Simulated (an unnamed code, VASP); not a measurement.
# Cross-check of BP between VASP and the unnamed code

Aim: how closely do two programs agree when they are given the same cell, functional and k mesh? The cell comes out of the VASP series on this material, whose earlier steps may have relaxed, scaled or displaced it; both programs get it as it stands.

Calculated with the unnamed code; plane waves, with VASP 6.6.1 beside it; single point at PBE and band structure at PBE.

### Step 1. Set-up

It takes space group F-43m (No. 216, cubic). Conventional cell: a = 4.547 Å, b = 4.547 Å, c = 4.547 Å, α = 90.00°, β = 90.00°, γ = 90.00°. Nearest to B lie 4 P at 1.97 Å. P has 4 B at 1.97 Å nearest. Farther neighbours are not listed.

### Step 2. The unnamed code: single point, PBE

The unnamed code runs on its default PAW (the set named soft_2) files.

With cell and atoms fixed, the geometry can't cause a difference; cores, projectors, grids and the points listed under the comparison can.

input.yaml reads:

```yaml
crystal:
  lattice:
    - [0.0, 2.273534116, 2.273534116]
    - [2.273534116, 0.0, 2.273534116]
    - [2.273534116, 2.273534116, 0.0]
  atoms:
    - { symbol: B, position: [0.0, 0.0, 0.0] }
    - { symbol: P, position: [0.25, 0.25, 0.25] }
hamiltonian:
  xc: pbe
  pseudopotentials: { kind: paw }
kpoints:
  mp_grid: { grid: [16, 16, 16] }
scf:
  occupations: { method: gaussian, width: 0.03 }
  n_extra_bands: 4
output:
  forces: true
  stress: true
  eigenvalues: true
  write_density: true
  write_potential: true
  elf: true
  volumetric_format: npy
```

Command:

```console
$ dft run input.yaml --threads 8 --pin off --max-ram 18432MiB --backend cpu --events-out ev --progress --plain --runs-dir out
```

Numbers of over 12 decimals in the logs are rounded to 6 here.

The log of the run:

```text
scf.n_extra_bands = 4 over 4 filled bands (N_el = 8.0): the run solves 8 bands
Engine: dft, aarch64-unknown-linux-gnu
Pseudopotentials: kind: paw
Pseudopotential: B, paw, valence charge 3, recommended cutoff 420 eV (normal), B.paw
Pseudopotential: P, paw, valence charge 5, recommended cutoff 420 eV (normal), P.paw
Functional definition: PBE
  parameter kappa = 0.804
  parameter beta = 0.066725
  exchange = pbe_x(kappa = kappa, mu = beta*pi^2/3)
  correlation = pbe_c(beta = beta)
Crystal: 2 atoms, lattice volume = 23.504 Å³
Basis set: ecut = 420 eV, 459 PW (Γ), exchange–correlation on 48×48×48 points (8 copies of the dense FFT grid, shifted against one another)
Bands: 8, of which v1, the nominal top of the filled ones, is band 4 counted from 1 (3 counted from 0)
Symmetry: 24 space group operations
Space group: F-43m (ITA 216), of the structure as read, at distance tolerance 2.9e-5 Å
k-points: 145 of 4096 (time reversal used)
Non-local potential: B, projectors of the file, l = 0: 2, l = 1: 2, l = 2: 1
Non-local potential: P, projectors of the file, l = 0: 2, l = 1: 2, l = 2: 2
PAW form: soft (Blöchl's): semilocal exchange-correlation on the pseudo side does not see the compensation charge
PAW one-centre angular grid: B, 110 points (default); XC on 64 Gauss nodes
PAW one-centre angular grid: P, 110 points (default); XC on 64 Gauss nodes
Initial density: superposition of atomic densities (neutral atoms: chi_scale 0, normalization atom), corrected by the library's trained network
Initial wavefunctions: pseudopotential atomic-orbital guess
Functional: x = pbe(κ = 0.804, μ = 0.219515), c = pbe(β = 0.066725)
SCF iter   1: F=—  HF=-912.447219 eV  |F-HF|=—  |Δ(HF+E_count)|=         —  Δρ=1.58e-3  dr2=5.34e-4  ethr=1.77e-3  ⟨swp⟩=6.2  Hψ=10868  notcnv=0
preconditioner: auto → none  [insulator: Δε(μ)=1.256 eV  Ē_g=12.754 eV  σ=0.030 eV  W_gap=1.00  n_scr=0 (ndim 8)  ℏωp=21.7 eV  f_vac=0.000  D(μ)=0.00/eV (n_scr^D=0)  ε∞_Penn≈3.9]
SCF iter   2: F=—  HF=-912.447326 eV  |F-HF|=—  |Δ(HF+E_count)|=   1.07e-4  Δρ=8.87e-4  dr2=1.85e-4  ethr=6.68e-6  ⟨swp⟩=2.1  Hψ=2975  notcnv=0
SCF iter   3: F=—  HF=-912.447289 eV  |F-HF|=—  |Δ(HF+E_count)|=   3.68e-5  Δρ=4.12e-4  dr2=1.92e-5  ethr=2.31e-6  ⟨swp⟩=2.0  Hψ=1642  notcnv=0
SCF iter   4: F=—  HF=-912.447311 eV  |F-HF|=—  |Δ(HF+E_count)|=   2.12e-5  Δρ=1.38e-4  dr2=5.70e-6  ethr=2.40e-7  ⟨swp⟩=2.0  Hψ=1737  notcnv=0
SCF iter   5: F=—  HF=-912.447309 eV  |F-HF|=—  |Δ(HF+E_count)|=   1.44e-6  Δρ=4.12e-5  dr2=5.09e-7  ethr=7.12e-8  ⟨swp⟩=2.0  Hψ=1608  notcnv=0
SCF iter   6: F=-912.447309 eV  HF=-912.447309 eV  |F-HF|=3.18e-8  |Δ(HF+E_count)|=   1.32e-7  Δρ=1.21e-5  dr2=4.39e-8  ethr=1.25e-9  ⟨swp⟩=9.0  Hψ=8059  notcnv=0
SCF 1 converged in 6 iterations: F = -912.447309 eV  dr2 = 4.39e-8
  greatest PAW one-centre occupation: 0.774 electrons in one spin orbital (limit 2), on the P atom at site 1 (counted from 0), in its partial waves of l = 0
SCF converged after 6 iterations
Free energy (F): -912.447309 eV
Harris-Foulkes:  -912.447309 eV  (|F-HF|=3.18e-8)
Internal energy: -912.447309 eV  (E = F + TS)
E sigma→0 (E₀):  -912.447309 eV
Fermi energy:    9.812680 eV
--- Per-component energies (eV) ---
  E_band       = 21.713150
  E_kinetic    = 121.395874
  E_local      = -68.330403  (includes V_loc(G=0)·N_el)
  E_nonlocal   = 44.988877
  E_hartree    = 17.126629
  E_xc         = -94.758358
  E_vxc        = -100.400235  (∫ρ·V_xc dr)
  E_paw        = -647.947767  (= ΣΔE_a)
  E_vpaw       = -10.194514  (= ΣTr[D̂ρ^β])
  E_aug_tail   = 0.000000  (compensation charges beyond the density's cutoff)
  E_ewald      = -284.922161
  E_smearing   = -0.000000  (= −TS)
  E_closure    = -0.000000  (closes the sum)
  Σ components = -912.447309   (vs F -912.447309, Δ=0.00e0)
--- Forces (eV/Å), atoms counted from 1 ---
  atom   1  B      0.00000000    -0.00000000     0.00000000
  atom   2  P     -0.00000000    -0.00000000     0.00000000
  max |Σ_I F_I| component: 3.52e-16 eV/Å
--- Stress (GPa, compression-positive) ---
        0.144717      -0.000000      -0.000000
       -0.000000       0.144717       0.000000
       -0.000000       0.000000       0.144717
  P = ⅓ Tr σ = 0.1447 GPa (1.447 kbar)
--- Band table (eV; the first three rows and the last of 145) ---
  k-point 0: bands = ["-6.2209", "9.1826", "9.1826", "9.1826", "12.5778", "12.5778", "12.5778", "16.4632"]
  k-point 1: bands = ["-6.1508", "8.6047", "9.0576", "9.0576", "12.7500", "12.7500", "12.8091", "16.6750"]
  k-point 2: bands = ["-5.9414", "7.3365", "8.7575", "8.7575", "13.0988", "13.1646", "13.1646", "17.2606"]
  k-point 144: bands = ["-1.1297", "1.1503", "3.5461", "3.7505", "14.5093", "15.9278", "16.3826", "16.5900"]
```

It took 1.5 s on 8 threads of Arm Neoverse N1, shared host; peak memory 0.34 GiB; 8.1 s of CPU time.

The run ends at a pressure of 0.14 GPa.

### Step 3. VASP: single point, PBE

The same cell, functional, mesh and smearing now go to VASP, with its own data sets and cutoff.

Lines of VASP's logs that name or quote its potential files are left out.

INCAR reads:

```
SYSTEM = BP
PREC = Normal
ENCUT = 360
EDIFF = 1E-06
NELM = 120
ISMEAR = 0
SIGMA = 0.03
LREAL = .FALSE.
ALGO = Normal
GGA = PE
NBANDS = 10
LORBIT = 11
LWAVE = .FALSE.
LCHARG = .FALSE.
KPAR = 4
```

POSCAR reads:

```
BP
1.0
    0.0000000000      2.2735341160      2.2735341160
    2.2735341160      0.0000000000      2.2735341160
    2.2735341160      2.2735341160      0.0000000000
B P
1 1
Direct
    0.0000000000      0.0000000000      0.0000000000
    0.2500000000      0.2500000000      0.2500000000
```

KPOINTS reads:

```
Automatic mesh
0
Gamma
16 16 16
0 0 0
```

The projector-augmented-wave data sets are B and P (PBE family, release 64).

Command:

```console
$ mpirun -np 4 vasp_std
```

The log of the run:

```text
[banner, memory and clock lines left out]
running    4 mpi-ranks, on    1 nodes
 distrk:  each k-point on    1 cores,    4 groups
 distr:  one band on    1 cores,    1 groups

 POSCAR found type information on POSCAR B P
 POSCAR found :  2 types and       2 ions
 LDA part: xc-table for (Slater+PW92), standard interpolation
 POSCAR, INCAR and KPOINTS ok, starting setup
 FFT: planning ... GRIDC
 FFT: planning ... GRID_SOFT
 FFT: planning ... GRID
 WAVECAR not read
 entering main loop
       N       E                     dE             d eps       ncg     rms          rms(c)
DAV:   1     0.340834096917E+01    0.34083E+01   -0.32307E+03  2924   0.536E+02
DAV:   2    -0.132762020026E+02   -0.16685E+02   -0.15951E+02  4108   0.903E+01
DAV:   3    -0.136219602592E+02   -0.34576E+00   -0.34510E+00  3550   0.123E+01
DAV:   4    -0.136232478577E+02   -0.12876E-02   -0.12875E-02  3562   0.874E-01
DAV:   5    -0.136232537474E+02   -0.58897E-05   -0.58896E-05  3584   0.523E-02    0.715E+00
DAV:   6    -0.130254326363E+02    0.59782E+00   -0.14288E+00  3230   0.545E+00    0.388E+00
DAV:   7    -0.129367263363E+02    0.88706E-01   -0.23260E-01  3706   0.255E+00    0.131E+00
DAV:   8    -0.129288793210E+02    0.78470E-02   -0.28009E-02  3350   0.963E-01    0.203E-01
DAV:   9    -0.129291906378E+02   -0.31132E-03   -0.64819E-04  3318   0.184E-01    0.121E-01
DAV:  10    -0.129293898622E+02   -0.19922E-03   -0.28391E-04  3448   0.109E-01    0.287E-02
DAV:  11    -0.129293999160E+02   -0.10054E-04   -0.11409E-05  3716   0.237E-02    0.316E-02
DAV:  12    -0.129294008384E+02   -0.92245E-06   -0.37660E-06  3238   0.104E-02
   1 F= -.12929401E+02 E0= -.12929401E+02  d E =-.309778E-23
```

Hardware: 4 MPI ranks of Intel Xeon Platinum 8488C (Sapphire Rapids), shared host.

Parts of OUTCAR (step 3):

```text
ion  position               nearest neighbor table
   1  0.000  0.000  0.000-   2 1.97   2 1.97   2 1.97   2 1.97
   2  0.250  0.250  0.250-   1 1.97   1 1.97   1 1.97   1 1.97

  LATTYP: Found a face centered cubic cell.
 ALAT       =     4.5470682320

 Subroutine GETGRP returns: Found 24 space group operations
 (whereof 24 operations were pure point group operations)

The static configuration has the point symmetry T_d .

 Found    145 irreducible k-points:

   k-points           NKPTS =    145   k-points in BZ     NKDIM =    145   number of bands    NBANDS=     10

   dimension x,y,z NGX =    16 NGY =   16 NGZ =   16
   dimension x,y,z NGXF=    32 NGYF=   32 NGZF=   32

   ENCUT  =  360.0 eV  26.46 Ry    5.14 a.u.   4.97  4.97  4.97*2*pi/ulx,y,z

   NELECT =       8.0000    total number of electrons

 k-points in reciprocal lattice and weights: Automatic mesh
   0.00000000  0.00000000  0.00000000       0.000
   0.06250000  0.00000000  0.00000000       0.002
   0.12500000  0.00000000  0.00000000       0.002
   0.18750000  0.00000000  0.00000000       0.002
   0.25000000  0.00000000  0.00000000       0.002
   0.31250000  0.00000000  0.00000000       0.002
   0.37500000  0.00000000  0.00000000       0.002
   0.43750000  0.00000000  0.00000000       0.002
   0.50000000  0.00000000  0.00000000       0.001
[...]
-0.31250000  0.50000000  0.18750000       0.003
  -0.25000000  0.50000000  0.25000000       0.001

 average (electrostatic) potential at core
       1 -24.8781       2 -81.3461

 E-fermi :   7.5596

 k-point     1 :       0.0000    0.0000    0.0000
  band No.  band energies     occupation
      1      -8.0447      2.00000
      2       7.3632      2.00000
      3       7.3632      2.00000
      4       7.3632      2.00000
      5      10.7551      0.00000
      6      10.7551      0.00000
      7      10.7551      0.00000
      8      14.6456      0.00000
      9      18.8352      0.00000
    ...

 k-point     2 :       0.0625    0.0000    0.0000
  band No.  band energies     occupation
      1      -7.9746      2.00000
      2       6.7843      2.00000
      3       7.2379      2.00000
      4       7.2379      2.00000
      5      10.9281      0.00000
      6      10.9281      0.00000
      7      10.9887      0.00000
      8      14.8573      0.00000
      9      19.0688      0.00000
    ...

 k-point     3 :       0.1250    0.0000    0.0000
  band No.  band energies     occupation
      1      -7.7651      2.00000
      2       5.5142      2.00000
      3       6.9369      2.00000
      4       6.9369      2.00000
      5      11.2807      0.00000
      6      11.3441      0.00000
      7      11.3441      0.00000
      8      15.4428      0.00000
      9      18.5757      0.00000
    ...

  Total       -0.0315969     -0.0315969     -0.0315969     -0.0000000      0.0000000     -0.0000000
  in kB       -2.1538763     -2.1538763     -2.1538763     -0.0000000      0.0000000     -0.0000000
  external PRESSURE =      -2.1538763 kB  Pullay stress =       0.0000000 kB

  energy-cutoff  :      360.00
  volume of cell :       23.50
      direct lattice vectors                 reciprocal lattice vectors
     0.000000000  2.273534116  2.273534116    -0.219921925  0.219921925  0.219921925
     2.273534116  0.000000000  2.273534116     0.219921925 -0.219921925  0.219921925
     2.273534116  2.273534116  0.000000000     0.219921925  0.219921925 -0.219921925

 POSITION                                       TOTAL-FORCE (eV/Angst)
 -----------------------------------------------------------------------------------
      0.00000      0.00000      0.00000        -0.000000     -0.000000     -0.000000
      1.13677      1.13677      1.13677         0.000000      0.000000      0.000000
 -----------------------------------------------------------------------------------
    total drift:                                0.000000      0.000000      0.000000

  FREE ENERGIE OF THE ION-ELECTRON SYSTEM (eV)
  ---------------------------------------------------
  free  energy   TOTEN  =       -12.9294008384 eV

  energy  without entropy=      -12.9294008384  energy(sigma->0) =      -12.92940084

 total charge
# of ion       s       p       d       tot
------------------------------------------
    1        0.668   1.268   0.000   1.936
    2        0.993   1.573   0.000   2.565
--------------------------------------------------
tot          1.661   2.841   0.000   4.502

[... 3 further parts left out ...]
```

The run ends at a pressure of -0.22 GPa.

### Step 4. Comparison

Known differences besides the PAW data sets themselves: the cutoff is 420 eV in the unnamed code and 360 eV in VASP (PREC = Normal); VASP leaves aspherical gradient terms in its spheres out (LASPH is not set), the unnamed code keeps them. Total energies have different zeros and are not compared.

Compared:

| quantity | unnamed code | VASP | difference |
| --- | --- | --- | --- |
| pressure (GPa) | 0.14 | -0.22 | +0.36 |
| gap on the k mesh (eV) | 1.261 | 1.257 | +0.004 |

The unnamed code's pressure holds a Pulay correction of 0.13 GPa; VASP's holds none.

### Step 5. What moves the difference

An all-electron run, which needs no data sets, serves as referee.

| run | difference in gap on the k mesh (eV) |
| --- | --- |
| as above | 0.0038 |
| unnamed code's all-electron LAPW method | 0.0068 |

The further unnamed-code run took 5.7 s on 8 threads of Arm Neoverse N1, shared host.

### Step 6. VASP: band structure, PBE

The same path points are solved in both programs, so levels can be compared one by one.

INCAR reads:

```
SYSTEM = BP
PREC = Normal
ENCUT = 360
EDIFF = 1E-06
NELM = 120
ISMEAR = 0
SIGMA = 0.03
LREAL = Auto
ALGO = Fast
GGA = PE
NBANDS = 54
LORBIT = 11
LWAVE = .FALSE.
LCHARG = .TRUE.
KPAR = 4
IDIPOL = 3
LDIPOL = .TRUE.
DIPOL = 0.5 0.5 0.5
LVHAR = .TRUE.
LVACPOTAV = .TRUE.
NEDOS = 1500
```

POSCAR reads:

```
BP
1.0
    3.2152627814      0.0000000000      0.0000000000
    0.0000000000      4.5470682320      0.0000000000
    0.0000000000      0.0000000000     28.8610511255
B P
9 9
Direct
    0.0000000000      0.0503217989      0.2889233155
    0.5000000000      0.4936988494      0.3321817777
    0.0000000000      0.9937746009      0.3886546647
    0.5000000000      0.4913575040      0.4440975404
    0.0000000000      0.9918257279      0.5000000000
    0.5000000000      0.4913575040      0.5559024596
    0.0000000000      0.9937746009      0.6113453353
    0.5000000000      0.4936988494      0.6678182223
    0.0000000000      0.0503217989      0.7110766845
    0.0000000000      0.7374440551      0.3323859535
    0.5000000000      0.2570657876      0.2721492360
    0.0000000000      0.7414532654      0.4441765165
    0.5000000000      0.2430625975      0.3880063030
    0.0000000000      0.7414532654      0.5558234835
    0.5000000000      0.2418173547      0.5000000000
    0.0000000000      0.7374440551      0.6676140465
    0.5000000000      0.2430625975      0.6119936970
    0.5000000000      0.2570657876      0.7278507640
```

KPOINTS reads:

```
Automatic mesh
0
Gamma
7 5 1
0 0 0
```

KPOINTS_OPT reads:

```
Line mode
14
Line-mode
Reciprocal
  0.00000000   0.00000000   0.00000000 GAMMA
  0.50000000   0.00000000   0.00000000 X

  0.50000000   0.00000000   0.00000000 X
  0.50000000   0.50000000   0.00000000 S

  0.50000000   0.50000000   0.00000000 S
  0.00000000   0.50000000   0.00000000 Y

  0.00000000   0.50000000   0.00000000 Y
  0.00000000   0.00000000   0.00000000 GAMMA

  0.00000000   0.00000000   0.00000000 GAMMA
  0.50000000   0.50000000   0.00000000 S
```

Command:

```console
$ mpirun -np 4 vasp_std
```

The log of the run:

```text
[banner, memory and clock lines left out]
running    4 mpi-ranks, on    1 nodes
[...]
LDA part: xc-table for (Slater+PW92), standard interpolation
 POSCAR, INCAR and KPOINTS ok, starting setup
[...]
entering main loop
       N       E                     dE             d eps       ncg     rms          rms(c)
DAV:   1     0.301381743779E+03    0.30138E+03   -0.23548E+04  1312   0.818E+02
DAV:   2    -0.874529315452E+02   -0.38883E+03   -0.37349E+03  1776   0.194E+02
DAV:   3    -0.117639101859E+03   -0.30186E+02   -0.29736E+02  1576   0.557E+01
DAV:   4    -0.118498036048E+03   -0.85893E+00   -0.85548E+00  1920   0.979E+00
[...]
RMM:  21    -0.112805121272E+03   -0.87286E-05   -0.36138E-07   816   0.105E-03    0.235E-04
RMM:  22    -0.112805124151E+03   -0.28795E-05   -0.15461E-07   733   0.893E-04    0.915E-05
RMM:  23    -0.112805124770E+03   -0.61852E-06   -0.62979E-08   623   0.787E-04
|                                                                             |
[...]
|     workfunction values.                                                    |
|                                                                             |

   1 F= -.11280512E+03 E0= -.11280512E+03  d E =-.203933E-11
 Start KPOINTS_OPT (optional k-point list driver)
k-point batch [1-12\70]
       N       E                     dE             ncg
DAV:   1     0.373273092512E+03   -0.85240E+04     1296
DAV:   2    -0.411954033101E+04   -0.44928E+04     1680
DAV:   3    -0.451240177687E+04   -0.39286E+03     1552
DAV:   4    -0.452533717839E+04   -0.12935E+02     1864
[...]
DAV:   8    -0.452567045066E+04   -0.43107E-04     1848
DAV:   9    -0.452567045287E+04   -0.22088E-05     1362
DAV:  10    -0.452567045306E+04   -0.18761E-06     1136
[...]
k-point batch [61-70\70]
       N       E                     dE             ncg
DAV:   1     0.424812557007E+03   -0.15678E+05     1080
DAV:   2    -0.329295223590E+04   -0.37178E+04     1500
DAV:   3    -0.358350831092E+04   -0.29056E+03     1304
DAV:   4    -0.359147013925E+04   -0.79618E+01     1544
[...]
DAV:   8    -0.359169345428E+04   -0.24556E-04     1440
DAV:   9    -0.359169345575E+04   -0.14713E-05     1184
DAV:  10    -0.359169345588E+04   -0.13062E-06      960
```

[end of part 1 of 2]

[Lines on the potential files, build, host, timing and source positions are cut from VASP's logs without a mark.]

[Logs are printed without paths, hosts, clocks, repeated set-up lines and the standing remarks that a program may print on its own settings, such as how far it seeks lower states.]

[Hosts, paths, dates, database ids (printed as entryN), source tags and the programs' standing remarks are cut or masked in the printed files.]
